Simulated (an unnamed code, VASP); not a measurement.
## GeSe2 in two plane-wave programs

Wanted: the spread between two codes on one cell, functional and k mesh. The cell is taken from a series of runs on this material, whose earlier steps may have relaxed, scaled, displaced or heated it; both programs get it as it stands.

Main program and level: unnamed code; plane waves, with VASP 6.6.1 beside it; PBE.

### 1. The starting structure

The cell holds 3 atoms: 1 Ge and 2 Se. Its edges and angles: a = 3.534 Å, b = 3.667 Å, c = 30.460 Å, α = 90.0°, β = 90.0°, γ = 118.8°. Vacuum lies along c.

Structure file:

```xyz
3
Lattice="3.5341 0.0000 0.0000 -1.7671 3.2137 0.0000 0.0000 0.0000 30.4600" Properties=species:S:1:pos:R:3
Ge    0.0000    2.1403   10.0000
Se    1.7671    1.0723   11.6737
Se    1.7671    1.0723    8.3263
```

### 2. VASP: zone-centre phonons, PBE

Second derivatives magnify differences that forces hide, and they need a tight electronic threshold.

Lines of VASP's logs that name or quote its potential files are left out.

INCAR reads:

```
SYSTEM = GeSe2
PREC = Accurate
ENCUT = 500
EDIFF = 1E-08
NELM = 120
ISMEAR = 1
SIGMA = 0.2
LREAL = .FALSE.
ALGO = Normal
GGA = PE
NBANDS = 19
LORBIT = 11
LWAVE = .FALSE.
LCHARG = .FALSE.
ISIF = 2
IBRION = 8
LASPH = .TRUE.
GGA_COMPAT = .FALSE.
NELMDL = -8
KPAR = 2
```

POSCAR reads:

```
GeSe2
1.0
    3.5341328992      0.0000000000      0.0000000000
   -1.7670664496      3.2136813146      0.0000000000
    0.0000000000      0.0000000000     30.4600000000
Ge Se
1 2
Direct
    0.3330010208      0.6660020416      0.3282994091
    0.6668328229      0.3336656458      0.3832457306
    0.6668328229      0.3336656458      0.2733530876
```

KPOINTS reads:

```
Automatic mesh
0
Gamma
15 15 1
0 0 0
```

Potentials, in the order of the species: Ge_d and Se (PBE family, release 64).

On the command line:

```sh
mpirun -np 2 vasp_std
```

Numbers of over 12 decimals in the logs are rounded to 6 here.

The program printed:

```text
[banner, memory and clock lines left out]
running    2 mpi-ranks, on    1 nodes
 distrk:  each k-point on    1 cores,    2 groups
 distr:  one band on    1 cores,    1 groups

 POSCAR found type information on POSCAR GeSe
 POSCAR found :  2 types and       3 ions
 LDA part: xc-table for (Slater+PW92), standard interpolation
 POSCAR, INCAR and KPOINTS ok, starting setup
 FFT: planning ... GRIDC
 FFT: planning ... GRID_SOFT
 FFT: planning ... GRID
 WAVECAR not read
 entering main loop
       N       E                     dE             d eps       ncg     rms          rms(c)
DAV:   1     0.178878222619E+03    0.17888E+03   -0.10674E+04  2755   0.117E+03
DAV:   2     0.124234244331E+02   -0.16645E+03   -0.16177E+03  3347   0.227E+02
DAV:   3    -0.103459937369E+02   -0.22769E+02   -0.22598E+02  3193   0.102E+02
DAV:   4    -0.111129289693E+02   -0.76694E+00   -0.76404E+00  3288   0.241E+01
DAV:   5    -0.111443837272E+02   -0.31455E-01   -0.31453E-01  3641   0.454E+00
DAV:   6    -0.111446884446E+02   -0.30472E-03   -0.30472E-03  3405   0.408E-01
DAV:   7    -0.111447095840E+02   -0.21139E-04   -0.21140E-04  3738   0.101E-01
DAV:   8    -0.111447099250E+02   -0.34105E-06   -0.34078E-06  3425   0.106E-02    0.407E+00
DAV:   9    -0.109939450952E+02    0.15076E+00   -0.37028E-01  3510   0.612E+00    0.254E+00
DAV:  10    -0.109773575553E+02    0.16588E-01   -0.11721E-01  2586   0.174E+00    0.361E-01
DAV:  11    -0.109775551898E+02   -0.19763E-03   -0.86280E-03  2897   0.755E-01    0.185E-01
DAV:  12    -0.109776500412E+02   -0.94851E-04   -0.73916E-04  2811   0.176E-01    0.684E-02
DAV:  13    -0.109777155881E+02   -0.65547E-04   -0.24398E-04  2990   0.100E-01    0.254E-02
DAV:  14    -0.109777592715E+02   -0.43683E-04   -0.48034E-05  2575   0.507E-02    0.104E-02
[...]
DAV:  21    -0.109778263587E+02   -0.72103E-06   -0.43601E-09  2754   0.462E-04    0.128E-04
DAV:  22    -0.109778272618E+02   -0.90313E-06   -0.68477E-09  2402   0.376E-04    0.796E-05
DAV:  23    -0.109778275574E+02   -0.29556E-06    0.77264E-11  2625   0.294E-04    0.740E-05
DAV:  24    -0.109778277890E+02   -0.23169E-06   -0.29536E-09  2392   0.194E-04    0.518E-05
DAV:  25    -0.109778278475E+02   -0.58445E-07    0.16975E-09  2266   0.125E-04    0.278E-05
DAV:  26    -0.109778279251E+02   -0.77562E-07    0.11977E-09  2065   0.927E-05    0.189E-05
DAV:  27    -0.109778279359E+02   -0.10853E-07    0.18532E-09  2122   0.529E-05    0.943E-06
DAV:  28    -0.109778279404E+02   -0.44447E-08    0.18829E-09  1943   0.376E-05
   1 F= -.10977828E+02 E0= -.10980108E+02  d E =0.683930E-02
 Linear response reoptimize wavefunctions to high precision
DAV:   1    -0.109778279416E+02   -0.12524E-08    0.19026E-09  2031   0.265E-05
DAV:   2    -0.109778279416E+02   -0.18190E-11    0.19079E-09  1624   0.163E-05
DAV:   3    -0.109778279416E+02   -0.90949E-11    0.19101E-09  1450   0.122E-05
 Linear response DOF=           6
 Linear response progress:
  Degree of freedom:   1/  6
       N       E                     dE             d eps       ncg     rms          rms(c)
RMM:   1    -0.183574563711E+00   -0.18357E+00    0.64639E+00  4872   0.531E+01
RMM:   2    -0.189496112359E+00   -0.59215E-02   -0.10237E-02  7999   0.739E-01    0.525E-02
RMM:   3    -0.189425627766E+00    0.70485E-04   -0.64785E-04  8424   0.219E-01    0.323E-02
RMM:   4    -0.189143273138E+00    0.28235E-03   -0.85198E-05  8546   0.922E-02    0.332E-03
RMM:   5    -0.189145874453E+00   -0.26013E-05   -0.13662E-05  9125   0.356E-02    0.178E-03
RMM:   6    -0.189157392069E+00   -0.11518E-04   -0.22162E-06  9217   0.140E-02    0.569E-04
RMM:   7    -0.189161437860E+00   -0.40458E-05   -0.33447E-07  9253   0.523E-03    0.239E-04
RMM:   8    -0.189161999905E+00   -0.56205E-06   -0.57824E-08  9101   0.234E-03    0.452E-05
RMM:   9    -0.189162452981E+00   -0.45308E-06   -0.61294E-08  9430   0.954E-04    0.257E-05
RMM:  10    -0.189162454109E+00   -0.11275E-08   -0.90749E-08  9286   0.453E-04    0.105E-05
 first order change of Fermi-energy   0.87785E-04
 force on displaced ion       1 direction 1 :  -2.908   0.000   0.000
 Linear response progress:
  Degree of freedom:   2/  6
       N       E                     dE             d eps       ncg     rms          rms(c)
RMM:   1    -0.184107794983E+00   -0.18411E+00    0.63862E+00  2755   0.531E+01
RMM:   2    -0.190097506568E+00   -0.59897E-02   -0.10502E-02  4541   0.745E-01    0.525E-02
RMM:   3    -0.190024218878E+00    0.73288E-04   -0.65436E-04  4711   0.221E-01    0.323E-02
RMM:   4    -0.189749561224E+00    0.27466E-03   -0.85760E-05  4888   0.939E-02    0.369E-03
RMM:   5    -0.189748912549E+00    0.64867E-06   -0.13487E-05  5210   0.368E-02    0.190E-03
RMM:   6    -0.189759553113E+00   -0.10641E-04   -0.16978E-06  5228   0.147E-02    0.715E-04
RMM:   7    -0.189764422867E+00   -0.48698E-05   -0.20069E-07  5240   0.602E-03    0.265E-04
RMM:   8    -0.189764752821E+00   -0.32995E-06    0.64434E-08  5079   0.277E-03    0.126E-04
RMM:   9    -0.189765422203E+00   -0.66938E-06    0.24137E-08  5256   0.125E-03    0.396E-05
RMM:  10    -0.189765602606E+00   -0.18040E-06    0.33506E-08  4999   0.606E-04    0.191E-05
RMM:  11    -0.189765703529E+00   -0.10092E-06    0.22211E-08  5442   0.301E-04    0.116E-05
RMM:  12    -0.189765921258E+00   -0.21773E-06    0.19706E-08  4892   0.151E-04    0.192E-05
[...]
RMM:  16    -0.189765794265E+00   -0.21137E-08    0.90671E-09  5292   0.236E-05    0.876E-07
 first order change of Fermi-energy  -0.80423E-01
 force on displaced ion       1 direction 2 :  -0.000  -2.213   0.000
 Linear response progress:
  Degree of freedom:   3/  6
       N       E                     dE             d eps       ncg     rms          rms(c)
RMM:   1    -0.208634031236E+00   -0.20863E+00    0.63339E+00  2762   0.545E+01
RMM:   2    -0.214382338926E+00   -0.57483E-02   -0.11825E-02  4480   0.758E-01    0.989E-02
RMM:   3    -0.214110263227E+00    0.27208E-03   -0.89343E-04  4795   0.253E-01    0.739E-02
RMM:   4    -0.213911677501E+00    0.19859E-03   -0.23077E-04  4894   0.110E-01    0.401E-02
RMM:   5    -0.213669533536E+00    0.24214E-03   -0.76723E-05  4992   0.690E-02    0.879E-03
RMM:   6    -0.213682203688E+00   -0.12670E-04   -0.11638E-05  5412   0.232E-02    0.369E-03
RMM:   7    -0.213716658508E+00   -0.34455E-04   -0.23575E-06  5239   0.907E-03    0.968E-04
RMM:   8    -0.213716968328E+00   -0.30982E-06   -0.27432E-07  5171   0.427E-03    0.419E-04
RMM:   9    -0.213720309458E+00   -0.33411E-05   -0.56869E-08  5275   0.209E-03    0.126E-04
RMM:  10    -0.213721014412E+00   -0.70495E-06   -0.25013E-07  5260   0.113E-03    0.653E-05
RMM:  11    -0.213721504343E+00   -0.48993E-06   -0.47834E-07  5220   0.710E-04    0.481E-05
RMM:  12    -0.213721130647E+00    0.37370E-06   -0.40842E-07  5233   0.445E-04    0.193E-05
RMM:  13    -0.213721236105E+00   -0.10546E-06   -0.34260E-07  5515   0.233E-04    0.121E-05
RMM:  14    -0.213721298920E+00   -0.62815E-07   -0.19309E-07  5272   0.187E-04    0.883E-06
RMM:  15    -0.213721291287E+00    0.76323E-08   -0.10135E-07  5516   0.103E-04    0.536E-06
RMM:  16    -0.213721397155E+00   -0.10587E-06   -0.95134E-08  5292   0.953E-05    0.325E-06
RMM:  17    -0.213721391709E+00    0.54465E-08   -0.45675E-08  5489   0.438E-05    0.175E-06
 first order change of Fermi-energy   0.72741E-03
 force on displaced ion       1 direction 3 :   0.000  -0.026  -5.231
 Linear response progress:
  Degree of freedom:   4/  6
       N       E                     dE             d eps       ncg     rms          rms(c)
RMM:   1    -0.745169804670E-01   -0.74517E-01    0.47229E-02  9589   0.126E+00
RMM:   2    -0.744742099521E-01    0.42771E-04   -0.37081E-03  7491   0.321E-01    0.919E-02
RMM:   3    -0.747050794551E-01   -0.23087E-03   -0.16841E-04  7682   0.739E-02    0.479E-02
RMM:   4    -0.750246995753E-01   -0.31962E-03   -0.58153E-05  8521   0.437E-02    0.688E-03
RMM:   5    -0.750299070507E-01   -0.52075E-05   -0.23650E-06  8772   0.920E-03    0.241E-03
RMM:   6    -0.750292900303E-01    0.61702E-06   -0.14450E-07  8647   0.290E-03    0.129E-03
RMM:   7    -0.750304677490E-01   -0.11777E-05   -0.81253E-08  8638   0.109E-03    0.719E-04
RMM:   8    -0.750355117164E-01   -0.50440E-05   -0.25490E-08  8688   0.761E-04    0.116E-04
RMM:   9    -0.750360833617E-01   -0.57165E-06   -0.61118E-09  9078   0.188E-04    0.503E-05
RMM:  10    -0.750359556518E-01    0.12771E-06   -0.60502E-09  8648   0.970E-05    0.107E-05
RMM:  11    -0.750360306512E-01   -0.74999E-07   -0.24368E-08  9178   0.242E-05    0.575E-06
RMM:  12    -0.750360821354E-01   -0.51484E-07   -0.45512E-09  8624   0.118E-05    0.925E-07
RMM:  13    -0.750360839698E-01   -0.18344E-08   -0.42635E-09  7680   0.261E-06    0.393E-07
 first order change of Fermi-energy  -0.13207E-03
 force on displaced ion       2 direction 1 :   0.796   0.007   0.000
 Linear response progress:
  Degree of freedom:   5/  6
       N       E                     dE             d eps       ncg     rms          rms(c)
RMM:   1    -0.759358286941E-01   -0.75936E-01    0.49445E-02  5427   0.127E+00
RMM:   2    -0.759028881723E-01    0.32941E-04   -0.38345E-03  4277   0.321E-01    0.935E-02
RMM:   3    -0.761221748287E-01   -0.21929E-03   -0.16630E-04  4539   0.720E-02    0.486E-02
RMM:   4    -0.764129994739E-01   -0.29082E-03   -0.64974E-05  4866   0.421E-02    0.192E-02
RMM:   5    -0.764369052693E-01   -0.23906E-04   -0.10288E-05  4850   0.144E-02    0.552E-03
RMM:   6    -0.764423434079E-01   -0.54381E-05   -0.11389E-06  4912   0.656E-03    0.120E-03
RMM:   7    -0.764453948583E-01   -0.30515E-05   -0.56655E-08  5011   0.154E-03    0.520E-04
RMM:   8    -0.764502925398E-01   -0.48977E-05   -0.46143E-08  4884   0.786E-04    0.943E-05
RMM:   9    -0.764506947306E-01   -0.40219E-06   -0.10545E-08  4919   0.248E-04    0.373E-05
RMM:  10    -0.764505798040E-01    0.11493E-06   -0.10712E-08  5019   0.114E-04    0.126E-05
RMM:  11    -0.764506308869E-01   -0.51083E-07   -0.14484E-08  5053   0.438E-05    0.864E-06
RMM:  12    -0.764507166274E-01   -0.85740E-07   -0.45902E-09  5088   0.448E-05    0.464E-06
RMM:  13    -0.764507117020E-01    0.49254E-08   -0.14032E-08  5206   0.265E-05    0.361E-06
 first order change of Fermi-energy   0.39324E-01
 force on displaced ion       2 direction 2 :  -0.000   1.107   0.238
 Linear response progress:
  Degree of freedom:   6/  6
       N       E                     dE             d eps       ncg     rms          rms(c)
RMM:   1    -0.120117506049E+00   -0.12012E+00    0.57507E-02  5087   0.145E+00
RMM:   2    -0.118242656990E+00    0.18748E-02   -0.58353E-03  4543   0.350E-01    0.889E-02
RMM:   3    -0.118219677469E+00    0.22980E-04   -0.19227E-04  4671   0.735E-02    0.525E-02
RMM:   4    -0.118214858700E+00    0.48188E-05   -0.93227E-05  4681   0.376E-02    0.365E-02
RMM:   5    -0.118206531294E+00    0.83274E-05   -0.22500E-05  4851   0.226E-02    0.794E-03
RMM:   6    -0.118224799352E+00   -0.18268E-04   -0.91569E-07  4606   0.753E-03    0.299E-03
RMM:   7    -0.118230243155E+00   -0.54438E-05   -0.24222E-07  4893   0.348E-03    0.530E-04
RMM:   8    -0.118229316433E+00    0.92672E-06   -0.20986E-08  4634   0.151E-03    0.315E-04
RMM:   9    -0.118229963382E+00   -0.64695E-06   -0.53675E-08  5016   0.103E-03    0.155E-04
RMM:  10    -0.118231449234E+00   -0.14859E-05   -0.23998E-08  4719   0.615E-04    0.981E-05
RMM:  11    -0.118232589862E+00   -0.11406E-05   -0.34566E-08  5186   0.439E-04    0.635E-05
RMM:  12    -0.118232943376E+00   -0.35351E-06   -0.66432E-09  4848   0.249E-04    0.270E-05
RMM:  13    -0.118233003202E+00   -0.59826E-07    0.61396E-09  5210   0.146E-04    0.192E-05
RMM:  14    -0.118232993210E+00    0.99926E-08   -0.20045E-08  5264   0.809E-05    0.826E-06
 first order change of Fermi-energy  -0.36959E-01
 force on displaced ion       2 direction 3 :  -0.000   0.235  -6.267
 Linear response finished
```

OUTCAR, selected parts (step 2):

```text
ion  position               nearest neighbor table
   1  0.333  0.666  0.328-   3 2.66   3 2.66   2 2.66   2 2.66   3 2.72   2 2.72
   2  0.667  0.334  0.383-   1 2.66   1 2.66   1 2.72
   3  0.667  0.334  0.273-   1 2.66   1 2.66   1 2.72

  LATTYP: Found a base centered orthorhombic cell.
 ALAT       =     3.5341328992
 B/A-ratio  =     1.8186533479
 C/A-ratio  =     8.6188043486

 Subroutine GETGRP returns: Found  4 space group operations
 (whereof  2 operations were pure point group operations)

The static configuration has the point symmetry C_1h.
 The point group associated with its full space group is C_2v.

 Found     64 irreducible k-points:

   k-points           NKPTS =     64   k-points in BZ     NKDIM =     64   number of bands    NBANDS=     19

   dimension x,y,z NGX =    28 NGY =   28 NGZ =  224
   dimension x,y,z NGXF=    56 NGYF=   56 NGZF=  448

   ENCUT  =  500.0 eV  36.75 Ry    6.06 a.u.   6.44  6.69 55.54*2*pi/ulx,y,z

   NELECT =      26.0000    total number of electrons

 k-points in reciprocal lattice and weights: Automatic mesh
   0.00000000  0.00000000  0.00000000       0.004
   0.06666667  0.00000000  0.00000000       0.018
   0.13333333  0.00000000  0.00000000       0.018
   0.20000000  0.00000000  0.00000000       0.018
   0.26666667  0.00000000  0.00000000       0.018
   0.33333333 -0.00000000  0.00000000       0.018
   0.40000000  0.00000000  0.00000000       0.018
   0.46666667 -0.00000000  0.00000000       0.018
   0.00000000  0.06666667  0.00000000       0.009
[...]
0.00000000  0.46666667  0.00000000       0.009
   0.06666667  0.46666667  0.00000000       0.009

 average (electrostatic) potential at core
       1 -83.3829       2 -61.8483       3 -61.8483

  Total       -0.7036798     -1.9633927      0.0308565      0.0000000      0.0000000      0.0000000
  in kB       -3.2588930     -9.0928947      0.1429029      0.0000000      0.0000000      0.0000000
  external PRESSURE =      -4.0696283 kB  Pullay stress =       0.0000000 kB

  energy-cutoff  :      500.00
  volume of cell :      345.95
      direct lattice vectors                 reciprocal lattice vectors
     3.534132899  0.000000000  0.000000000     0.282954837  0.155584811  0.000000000
    -1.767066450  3.213681315  0.000000000     0.000000000  0.311169622  0.000000000
     0.000000000  0.000000000 30.460000000     0.000000000  0.000000000  0.032829941

 POSITION                                       TOTAL-FORCE (eV/Angst)
 -----------------------------------------------------------------------------------
     -0.00000      2.14032     10.00000         0.000000      0.000535      0.000000
      1.76707      1.07230     11.67366        -0.000000     -0.000268      0.014258
      1.76707      1.07230      8.32634        -0.000000     -0.000268     -0.014258
 -----------------------------------------------------------------------------------
    total drift:                               -0.000002     -0.001050     -0.000175

 Eigenvectors and eigenvalues of the dynamical matrix
 ----------------------------------------------------

   1 f  =    5.544414 THz    34.836580 2PiTHz  184.941743 cm-1    22.929843 meV
             X         Y         Z           dx          dy          dz
     -0.000000  2.140318 10.000000    -0.000000   -0.068469    0.000000
      1.767066  1.072295 11.673665     0.000000    0.033177   -0.704667
      1.767066  1.072295  8.326335     0.000000    0.033177    0.704667

   2 f  =    5.081709 THz    31.929321 2PiTHz  169.507574 cm-1    21.016251 meV
             X         Y         Z           dx          dy          dz
     -0.000000  2.140318 10.000000    -0.000000   -0.000000    0.825814
      1.767066  1.072295 11.673665    -0.000000    0.018309   -0.398347
      1.767066  1.072295  8.326335     0.000000   -0.018309   -0.398347

   3 f  =    3.778687 THz    23.742191 2PiTHz  126.043435 cm-1    15.627387 meV
             X         Y         Z           dx          dy          dz
     -0.000000  2.140318 10.000000    -0.827891   -0.000000   -0.000000
      1.767066  1.072295 11.673665     0.396608    0.000000    0.000000
      1.767066  1.072295  8.326335     0.396608    0.000000   -0.000000

   4 f  =    3.278633 THz    20.600257 2PiTHz  109.363414 cm-1    13.559329 meV
             X         Y         Z           dx          dy          dz
     -0.000000  2.140318 10.000000    -0.000000    0.824312    0.000000
      1.767066  1.072295 11.673665     0.000000   -0.395992   -0.058691
      1.767066  1.072295  8.326335     0.000000   -0.395992    0.058691

   5 f/i=    0.001520 THz     0.009549 2PiTHz    0.050694 cm-1     0.006285 meV
             X         Y         Z           dx          dy          dz
     -0.000000  2.140318 10.000000     0.560889    0.000000    0.000000
      1.767066  1.072295 11.673665     0.585407    0.000000    0.000000
      1.767066  1.072295  8.326335     0.585407    0.000000    0.000000

   6 f/i=    0.003676 THz     0.023097 2PiTHz    0.122620 cm-1     0.015203 meV
             X         Y         Z           dx          dy          dz
     -0.000000  2.140318 10.000000    -0.000000    0.561980    0.000000
      1.767066  1.072295 11.673665    -0.000000    0.584884    0.000235
      1.767066  1.072295  8.326335    -0.000000    0.584884   -0.000235

   7 f/i=    0.014226 THz     0.089384 2PiTHz    0.474523 cm-1     0.058833 meV
             X         Y         Z           dx          dy          dz
     -0.000000  2.140318 10.000000    -0.000000   -0.000000    0.563536
      1.767066  1.072295 11.673665    -0.000000    0.000049    0.584135
      1.767066  1.072295  8.326335    -0.000000   -0.000049    0.584135

   8 f/i=    3.068927 THz    19.282635 2PiTHz  102.368373 cm-1    12.692055 meV
             X         Y         Z           dx          dy          dz
     -0.000000  2.140318 10.000000    -0.000000    0.000000    0.000000
      1.767066  1.072295 11.673665     0.707107    0.000000   -0.000000
      1.767066  1.072295  8.326335    -0.707107   -0.000000    0.000000

   9 f/i=    3.212046 THz    20.181879 2PiTHz  107.142314 cm-1    13.283948 meV
             X         Y         Z           dx          dy          dz
     -0.000000  2.140318 10.000000    -0.000000    0.000000    0.021429
      1.767066  1.072295 11.673665     0.000000   -0.706870   -0.010277
      1.767066  1.072295  8.326335    -0.000000    0.706870   -0.010277

 ELASTIC MODULI CONTR FROM IONIC RELAXATION (kBar)
 Direction    XX          YY          ZZ          XY          YZ          ZX
 --------------------------------------------------------------------------------
 XX          -9.3678     -6.3991    -46.0499     -0.0000     -0.0000     -0.0000
 YY          -6.3991     -4.6593    -28.5599     -0.0000     -0.0000     -0.0000
 ZZ         -46.0499    -28.5599   -255.4886      0.0000     -0.0000      0.0000
 XY          -0.0000     -0.0000      0.0000     -0.0204      0.0000      0.0000
 YZ          -0.0000     -0.0000     -0.0000      0.0000     -0.1570     -0.0000
 ZX          -0.0000     -0.0000      0.0000      0.0000     -0.0000      0.0000
 --------------------------------------------------------------------------------
```

(Continued in part 2 of 2.)

[Lines on the potential files, build, host, timing and source positions are cut from VASP's logs without a mark.]

[Logs are printed without paths, hosts, clocks, repeated set-up lines and the standing remarks that a program may print on its own settings, such as how far it seeks lower states.]

[Hosts, paths, dates, database ids (printed as entryN), source tags and the programs' standing remarks are cut or masked in the printed files.]

[VASP runs that did not converge can be left out without a line of their own.]
